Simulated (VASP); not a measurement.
These are LDA (Ceperley-Alder, Perdew-Zunger), VASP's LDA PAW potentials (set 64) (plane waves; VASP 6.6.1) values and carry that method's errors.

VASP ran on this input.

INCAR:
```
! general
SYSTEM   =  Pb
PREC     =  Accurate
ENCUT    =  500
LREAL    =  F   ! projection in real space or not
LASPH    =  T

! electronic loop
EDIFF    =  1E-6   ! SCF stop (eV)
NELM     =  100
ALGO     =  Normal   ! blocked Davidson
LMAXMIX  =  4   ! l cut-off of mixed one-centre charges

! smearing
ISMEAR   =  1   ! Methfessel-Paxton
SIGMA    =  0.1   ! width (eV)

! ions
IBRION   =  2   ! conjugate gradients
NSW      =  40
ISIF     =  3
EDIFFG   =  -0.02   ! ionic stop
PSTRESS  =  300   ! kbar

! output
LWAVE    =  F
LCHARG   =  F
```

### KPOINTS
```
kpoints
0
G
  14 14 14
```

POSCAR:
```
Pb
1
    0.0000000000     2.2679532902     2.2679532902
    2.2679532902    -0.0000000000     2.2679532902
    2.2679532902     2.2679532902    -0.0000000000
Pb
1
Direct
  0.0000000000   0.0000000000   0.0000000000
```

POTCAR, in this order: Pb_d (LDA.64 set). Program: vasp_std.

Energy and stress use the plane-wave basis of the starting cell. Unless said otherwise, spin-orbit coupling is left out, though it shifts the bands of the heavy elements here.

Q: Estimate the energy per atom (σ→0), volume per atom, band gap (on the k-mesh).

A: 
energy per atom (σ→0): -3.740 eV/atom
band gap (on the k-mesh): none (metal, semimetal or under 0.01 eV)
volume per atom: 21.91 Å³/atom

**OSZICAR**
```
...
   3 F= 0.36236578E+00 E0= 0.36242042E+00  d E =-.471382E-01
       N       E                     dE             d eps       ncg     rms          rms(c)
DAV:   1    -0.374196541613E+01    0.11199E-01   -0.49634E-02  2702   0.550E+00    0.220E-01
DAV:   2    -0.374045807796E+01    0.15073E-02   -0.29244E-03  2651   0.137E+00    0.760E-02
DAV:   3    -0.374024792132E+01    0.21016E-03   -0.79652E-04  3051   0.684E-01    0.592E-03
DAV:   4    -0.374024797973E+01   -0.58410E-07   -0.12054E-05  2440   0.413E-02    0.343E-03
DAV:   5    -0.374024861972E+01   -0.63999E-06   -0.46464E-06  2408   0.202E-02
   4 F= 0.36219066E+00 E0= 0.36224056E+00  d E =-.473133E-01
```

The compound is Pb in the fcc structure. This run relaxes it under an external pressure of 30 GPa. Symmetry was kept, so distortions that lower it aren't found.
